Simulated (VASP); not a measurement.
Computed with TPSS meta-GGA, VASP's PBE PAW potentials (set 64) (plane waves; VASP 6.6.1).

VASP ran on this input.

KPOINTS:
```
Automatic mesh
0
Gamma
14 14 14
0 0 0
```

### POSCAR
```
Ag
1.0
  0.0000000000   1.9867440000   2.0858840000
  2.0617260000   0.0000000000   2.0858840000
  2.0617260000   1.9867440000   0.0000000000
Ag
1
Cartesian
  0.0000000000   0.0000000000   0.0000000000
```

### INCAR
```
! general
SYSTEM  = Ag
PREC    = Accurate
ENCUT   = 400
LREAL   = F   ! projection in real space or not
LASPH   = T   ! aspherical one-centre terms

! electronic loop
EDIFF   = 1E-6   ! SCF stop (eV)
NELM    = 100   ! most electronic steps
ALGO    = Normal
LMAXMIX = 4
LMIXTAU = T

! smearing
ISMEAR  = 1   ! Methfessel-Paxton
SIGMA   = 0.1

! functional
METAGGA = TPSS

! ions
ISIF    = 2   ! forces and stress, cell fixed

! output
LWAVE   = F
LCHARG  = F
```

POTCAR, in this order: Ag (PBE.64 set). Program: vasp_std.

Output of the run:

File OUTCAR:
```
 ion  position               nearest neighbor table
   1  0.000  0.000  0.000-
  LATTYP: Found a face centered orthorhombic cell.
 ALAT       =     3.9734880000
 B/A-ratio  =     1.0377411483
 C/A-ratio  =     1.0499007421
 Subroutine PRICEL returns:
 Original cell was already a primitive cell.
 Subroutine GETGRP returns: Found  8 space group operations
The static configuration has the point symmetry D_2h.
The dynamic configuration has the point symmetry D_2h.
 Subroutine INISYM returns: Found  8 space group operations
 Subroutine IBZKPT returns following result:
 Found    428 irreducible k-points:

 Following reciprocal coordinates:
            Coordinates               Weight
  0.000000  0.000000  0.000000      1.000000
  0.071429  0.000000 -0.000000      8.000000
  0.142857  0.000000 -0.000000      8.000000
  0.214286  0.000000 -0.000000      8.000000
  0.285714  0.000000 -0.000000      8.000000
  0.357143  0.000000 -0.000000      8.000000
  0.428571  0.000000 -0.000000      8.000000
  0.500000  0.000000 -0.000000      4.000000
  0.071429  0.071429  0.000000      2.000000
  0.142857  0.071429  0.000000      8.000000
  0.214286  0.071429 -0.000000      8.000000
  0.285714  0.071429 -0.000000      8.000000
  0.357143  0.071429 -0.000000      8.000000
  0.428571  0.071429 -0.000000      8.000000
  0.500000  0.071429 -0.000000      8.000000
 -0.428571  0.071429  0.000000      8.000000
 -0.357143  0.071429  0.000000      8.000000
 -0.285714  0.071429  0.000000      8.000000
 -0.214286  0.071429  0.000000      8.000000
 -0.142857  0.071429  0.000000      8.000000
 -0.071429  0.071429  0.000000      4.000000
  0.142857  0.142857  0.000000      2.000000
  0.214286  0.142857 -0.000000      8.000000
  0.285714  0.142857  0.000000      8.000000
  0.357143  0.142857 -0.000000      8.000000
  0.428571  0.142857 -0.000000      8.000000
  0.500000  0.142857 -0.000000      8.000000
 -0.428571  0.142857  0.000000      8.000000
 -0.357143  0.142857  0.000000      8.000000
 -0.285714  0.142857  0.000000      8.000000
 -0.214286  0.142857  0.000000      8.000000
 -0.142857  0.142857  0.000000      4.000000
  0.214286  0.214286  0.000000      2.000000
  0.285714  0.214286  0.000000      8.000000
  0.357143  0.214286 -0.000000      8.000000
  0.428571  0.214286 -0.000000      8.000000
  0.500000  0.214286 -0.000000      8.000000
 -0.428571  0.214286  0.000000      8.000000
 -0.357143  0.214286  0.000000      8.000000
 -0.285714  0.214286  0.000000      8.000000
   k-points           NKPTS =    428   k-points in BZ     NKDIM =    428   number of bands    NBANDS=      9
   number of dos      NEDOS =    301   number of ions     NIONS =      1
   total plane-waves  NPLWV =   8000
   dimension x,y,z NGX =    20 NGY =   20 NGZ =   20
   dimension x,y,z NGXF=    40 NGYF=   40 NGZF=   40
   ions per type =               1
   PREC   = accura    normal or accurate (medium, high low for compatibility)
   ISTART =      0    job   : 0-new  1-cont  2-samecut
   ICHARG =      2    charge: 1-file 2-atom 10-const
   ISPIN  =      1    spin polarized calculation?
   LNONCOLLINEAR =      F non collinear calculations
   LSORBIT =      F    spin-orbit coupling
   INIWAV =      1    electr: 0-lowe 1-rand  2-diag
   ENCUT  =  400.0 eV  29.40 Ry    5.42 a.u.   4.70  4.78  4.67*2*pi/ulx,y,z
   NELM   =    100;   NELMIN=  2; NELMDL= -5     # of ELM steps
   EDIFF  = 0.1E-05   stopping-criterion for ELM
   LREAL  =      F    real-space projection
   NLSPLINE    = F    spline interpolate recip. space projectors
...
```

### OSZICAR
```
       N       E                     dE             d eps       ncg     rms          rms(c)
DAV:   1     0.314846333769E+02    0.31485E+02   -0.53061E+03  8337   0.972E+02
DAV:   2    -0.115164756278E+02   -0.43001E+02   -0.40764E+02  7938   0.210E+02
DAV:   3    -0.119276780502E+02   -0.41120E+00   -0.41106E+00  9509   0.249E+01
DAV:   4    -0.119294038433E+02   -0.17258E-02   -0.17258E-02  9009   0.150E+00
DAV:   5    -0.119294289253E+02   -0.25082E-04   -0.25082E-04  9107   0.158E-01    0.609E+00
DAV:   6    -0.110325298150E+02    0.89690E+00   -0.68602E+00  7704   0.406E+01    0.345E+00
DAV:   7    -0.109055363432E+02    0.12699E+00   -0.23303E-01  8071   0.558E+00    0.200E+00
DAV:   8    -0.109418702970E+02   -0.36334E-01   -0.36297E-01  7810   0.657E+00    0.667E-01
DAV:   9    -0.111233501122E+02   -0.18148E+00   -0.13871E-01  7843   0.365E+00    0.685E-02
DAV:  10    -0.111226174752E+02    0.73264E-03   -0.10768E-03  8143   0.381E-01    0.793E-02
DAV:  11    -0.111231646655E+02   -0.54719E-03   -0.33271E-04  8105   0.198E-01    0.150E-02
DAV:  12    -0.111232950540E+02   -0.13039E-03   -0.14305E-04  8037   0.140E-01    0.912E-03
DAV:  13    -0.111233053037E+02   -0.10250E-04   -0.44464E-06  8497   0.282E-02    0.343E-03
DAV:  14    -0.111233050483E+02    0.25542E-06   -0.27298E-07  4238   0.618E-03
   1 F= -.11123305E+02 E0= -.11123270E+02  d E =-.105248E-03
```

File OUTCAR:
```
------------------------ aborting loop because EDIFF is reached ----------------------------------------
  FORCE on cell =-STRESS in cart. coord.  units (eV):
  Direction    XX          YY          ZZ          XY          YZ          ZX
  --------------------------------------------------------------------------------------
  Total       -0.0054998      0.0822902     -0.0785492      0.0000000      0.0000000      0.0000000
  in kB       -0.5156595      7.7155276     -7.3647755      0.0000000      0.0000000      0.0000000
  external PRESSURE =      -0.0549691 kB  Pullay stress =       0.0000000 kB
  volume of cell :       17.09
      direct lattice vectors                 reciprocal lattice vectors
     0.000000000  1.986744000  2.085884000    -0.242515252  0.251668056  0.239706523
     2.061726000  0.000000000  2.085884000     0.242515252 -0.251668056  0.239706523
     2.061726000  1.986744000  0.000000000     0.242515252  0.251668056 -0.239706523
 POSITION                                       TOTAL-FORCE (eV/Angst)
 -----------------------------------------------------------------------------------
      0.00000      0.00000      0.00000         0.000000      0.000000      0.000000
 -----------------------------------------------------------------------------------
    total drift:                               -0.000000     -0.000000     -0.000000
  FREE ENERGIE OF THE ION-ELECTRON SYSTEM (eV)
  ---------------------------------------------------
  free  energy   TOTEN  =       -11.1233050483 eV

  energy  without entropy=      -11.1231998001  energy(sigma->0) =      -11.12326997
```
(Selected blocks of OUTCAR.)

OUTCAR:
```
 val. band max:        8.2408050281   @ k =   0.5000   0.0000   0.0714

 cond. band min:       8.2683055824   @ k =   0.5000   0.2143   0.0714


 Fermi energy:         8.2568136702

 k-point     1 :       0.0000    0.0000    0.0000
  band No.  band energies     occupation
      1       0.5701      2.00000
      2       3.4039      2.00000
      3       3.4811      2.00000
      4       3.6986      2.00000
      5       4.4107      2.00000
      6       4.6874      2.00000
      7      24.3391      0.00000
      8      27.6651      0.00000
      9      27.8290      0.00000

 k-point     2 :       0.0714    0.0000   -0.0000
  band No.  band energies     occupation
      1       0.7292      2.00000
      2       3.4148      2.00000
      3       3.5047      2.00000
      4       3.7143      2.00000
      5       4.4007      2.00000
      6       4.6649      2.00000
      7      24.3534      0.00000
      8      26.6316      0.00000
      9      27.8170      0.00000

 k-point     3 :       0.1429    0.0000   -0.0000
  band No.  band energies     occupation
      1       1.1739      2.00000
      2       3.3986      2.00000
      3       3.5837      2.00000
      4       3.7837      2.00000
      5       4.4071      2.00000
      6       4.6245      2.00000
      7      23.4074      0.00000
      8      25.2823      0.00000
      9      27.9678      0.00000

 k-point     4 :       0.2143    0.0000   -0.0000
  band No.  band energies     occupation
      1       1.7403      2.00000
      2       3.5141      2.00000
      3       3.6230      2.00000
      4       3.8478      2.00000
      5       4.5266      2.00000
      6       4.6505      2.00000
      7      20.8674      0.00000
      8      25.0293      0.00000
      9      27.9955      0.00000

 k-point     5 :       0.2857    0.0000   -0.0000
  band No.  band energies     occupation
      1       2.0415      2.00000
      2       3.5636      2.00000
      3       3.8170      2.00000
...
```

The crystal is fcc Ag with its cell strained to face-centred orthorhombic (Fmmm), hence the unequal stresses along x, y and z. The cell was not relaxed at this level. The run is one of a series of settings (GGA removed, LMIXTAU = .TRUE., METAGGA = TPSS against the base run), some of them coarse on purpose.
